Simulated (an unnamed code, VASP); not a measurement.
# Cross-check of AlGaN2 (GaN/AlN(10-10) interface) between VASP and the unnamed code, part 2 of 2

Wanted: the spread between two codes on one cell, functional and k mesh. Of the first pair: The structure shown is the start of the unnamed-code relaxation below; VASP solves that cell, so the two are compared at the walk's first step.

VASP 6.6.1 and the unnamed code.

So far. Step 3 (VASP: single point, PBE, start cell, pair 1): The run ends at a pressure of 6.33 GPa, with forces up to 0.75 eV/Å.

### 6. VASP: single point, PBE, cell relaxed in part, pair 2

Level of this step: PBE; plane waves and PAW (Ga_d, N, Al) (VASP).

The same cell, functional, mesh and smearing now go to VASP, with its own data sets.

Contents of INCAR:

```
SYSTEM = AlGaN2
PREC = Accurate
ENCUT = 600
EDIFF = 1E-06
NELM = 120
ISMEAR = -1
SIGMA = 0.01
LREAL = Auto
ALGO = Normal
GGA = PE
NBANDS = 160
LORBIT = 11
LWAVE = .FALSE.
LCHARG = .FALSE.
ISIF = 2
LASPH = .TRUE.
GGA_COMPAT = .FALSE.
EFERMI = MIDGAP
KPAR = 4
```

Contents of POSCAR:

```
AlGaN2
1.0
    3.1120000000      0.0000000000      0.0000000000
    0.0000000000      4.9820000000      0.0000000000
    0.0000000000      0.0000000000     27.9224281458
Ga N Al
10 20 10
Direct
    0.0000000000      0.9987730617      0.9998418684
    0.5000000000      0.4985268061      0.0346131854
    0.5000000000      0.9994089518      0.1024521283
    0.0000000000      0.4993546947      0.1372462517
    0.0000000000      0.9993351786      0.2049920718
    0.5000000000      0.4993351786      0.2398308492
    0.5000000000      0.9993546946      0.3075766694
    0.0000000000      0.4994089518      0.3423707928
    0.0000000000      0.9985268061      0.4102097357
    0.5000000000      0.4987730617      0.4449810526
    0.0000000000      0.3871851390      0.9983323048
    0.5000000000      0.8857034109      0.0357044191
    0.5000000000      0.3856860396      0.1014472938
    0.0000000000      0.8856376333      0.1382137136
    0.0000000000      0.3856237078      0.2040409468
    0.5000000000      0.8856237078      0.2407819743
    0.5000000000      0.3856376333      0.3066092074
    0.0000000000      0.8856860396      0.3433756273
    0.0000000000      0.3857034109      0.4091185019
    0.5000000000      0.8871851390      0.4464906163
    0.5000000000      0.3769270049      0.5118722861
    0.0000000000      0.8781110894      0.5437655533
    0.0000000000      0.3782371112      0.6086110055
    0.5000000000      0.8782777078      0.6413100385
    0.5000000000      0.3783066466      0.7060383328
    0.0000000000      0.8783066466      0.7387845883
    0.0000000000      0.3782777078      0.8035128826
    0.5000000000      0.8782371112      0.8362119156
    0.5000000000      0.3781110895      0.9010573678
    0.0000000000      0.8769270049      0.9329506349
    0.5000000000      0.9968044768      0.5112185615
    0.0000000000      0.4965326510      0.5439366511
    0.0000000000      0.9955077967      0.6085646781
    0.5000000000      0.4955160476      0.6413031346
    0.5000000000      0.9955448450      0.7060667293
    0.0000000000      0.4955448450      0.7387561917
    0.0000000000      0.9955160476      0.8035197864
    0.5000000000      0.4955077967      0.8362582430
    0.5000000000      0.9965326510      0.9008862699
    0.0000000000      0.4968044768      0.9336043595
```

Contents of KPOINTS:

```
Automatic mesh
0
Gamma
10 6 1
0 0 0
```

PAW data sets: Ga_d, N and Al (PBE family, release 64).

On the command line:

```
> mpirun -np 4 vasp_std
```

The program printed:

```text
[... set-up lines as in an earlier step ...]
 entering main loop
       N       E                     dE             d eps       ncg     rms          rms(c)
DAV:   1     0.427976217397E+04    0.42798E+04   -0.10783E+05  8816   0.272E+03
DAV:   2     0.100338290581E+04   -0.32764E+04   -0.30026E+04  7688   0.859E+02
DAV:   3    -0.156164355220E+03   -0.11595E+04   -0.10821E+04 10096   0.309E+02
DAV:   4    -0.300687534130E+03   -0.14452E+03   -0.14172E+03  9312   0.118E+02
[...]
DAV:  16    -0.269543175941E+03    0.55755E-05   -0.10109E-04 12208   0.104E-01    0.809E-03
DAV:  17    -0.269543179452E+03   -0.35107E-05   -0.45790E-05 10152   0.297E-02    0.507E-03
DAV:  18    -0.269543180181E+03   -0.72952E-06   -0.48755E-06  6928   0.188E-02
   1 F= -.26954318E+03 E0= -.26954318E+03  d E =0.000000E+00
```

Hardware: 4 MPI ranks of Intel Xeon 6975P-C (Granite Rapids), shared host.

OUTCAR, selected parts (step 6):

```text
  Total       21.1726643     30.1510719     -0.8056389      0.0000000      0.0000000      0.0000000
  in kB       78.3591291    111.5878335     -2.9816351      0.0000000      0.0000000      0.0000000
  external PRESSURE =      62.3217758 kB  Pullay stress =       0.0000000 kB

 POSITION                                       TOTAL-FORCE (eV/Angst)
 -----------------------------------------------------------------------------------
      0.00000      4.97589     27.91801         0.000000      0.001881      0.008727
      1.55600      2.48366      0.96648         0.000000      0.001731     -0.001178
      1.55600      4.97906      2.86071         0.000000      0.000271     -0.000090
      0.00000      2.48779      3.83225         0.000000      0.003696     -0.002005
      0.00000      4.97869      5.72388         0.000000      0.003330      0.001976
      1.55600      2.48769      6.69666         0.000000      0.003330     -0.001976
      1.55600      4.97879      8.58829         0.000000      0.003696      0.002005
      0.00000      2.48806      9.55982         0.000000      0.000271      0.000090
      0.00000      4.97466     11.45405         0.000000      0.001731      0.001178
      1.55600      2.48489     12.42495         0.000000      0.001881     -0.008727
      0.00000      1.92896     27.87586         0.000000      0.002882     -0.016042
      1.55600      4.41257      0.99695         0.000000     -0.001807     -0.000974
      1.55600      1.92149      2.83265         0.000000     -0.001317      0.002441
      0.00000      4.41225      3.85926         0.000000     -0.002529     -0.002495
[...]
-----------------------------------------------------------------------------------
    total drift:                                0.000000     -0.023701      0.000203

  FREE ENERGIE OF THE ION-ELECTRON SYSTEM (eV)
  ---------------------------------------------------
  free  energy   TOTEN  =      -269.5431801815 eV

  energy  without entropy=     -269.5431801815  energy(sigma->0) =     -269.54318018

[... 1 part as in an earlier step ...]

[... 2 further parts left out ...]
[key lines of the parts left out:]
E-fermi :   7.4140
```

The run ends at a pressure of 6.23 GPa, with forces up to 0.021 eV/Å.

### 7. Comparison

What differs besides the data sets and the points named for the pairs above, as far as they apply: the cutoff is 420 eV in the unnamed code and 600 eV in VASP (PREC = Accurate, projectors in real space). Total energies have different zeros and are not compared.

Compared:

| quantity | unnamed code | VASP | difference |
| --- | --- | --- | --- |
| pressure (GPa) | 6.47 | 6.23 | +0.24 |
| gap on the k mesh (eV) | 2.383 | 2.391 | -0.008 |

The largest component of a force difference here is 21 meV/Å. A gap on the mesh is an upper bound, since the band edges may lie between its points.

### 8. Summary of results

| Item | Value |
| --- | --- |
| r.m.s. force difference (single point, PBE, start cell, pair 1) | 3.9 meV/Å |
| difference in gap on the k mesh (single point, PBE, cell relaxed in part, pair 2) | -0.0082 eV |

The r.m.s. force difference is 3.9 meV/Å (single point, PBE, start cell, pair 1), within the 12 meV/Å picked in this series as the mark of a large difference. Such differences can come from data sets, numerical settings and the points named under the comparisons, not from the functional's error against experiment.

[Lines on the potential files, build, host, timing and source positions are cut from VASP's logs without a mark.]

[Logs are printed without paths, hosts, clocks, repeated set-up lines and the standing remarks that a program may print on its own settings, such as how far it seeks lower states.]

[Hosts, paths, dates, database ids (printed as entryN), source tags and the programs' standing remarks are cut or masked in the printed files.]

[VASP runs that did not converge can be left out without a line of their own.]
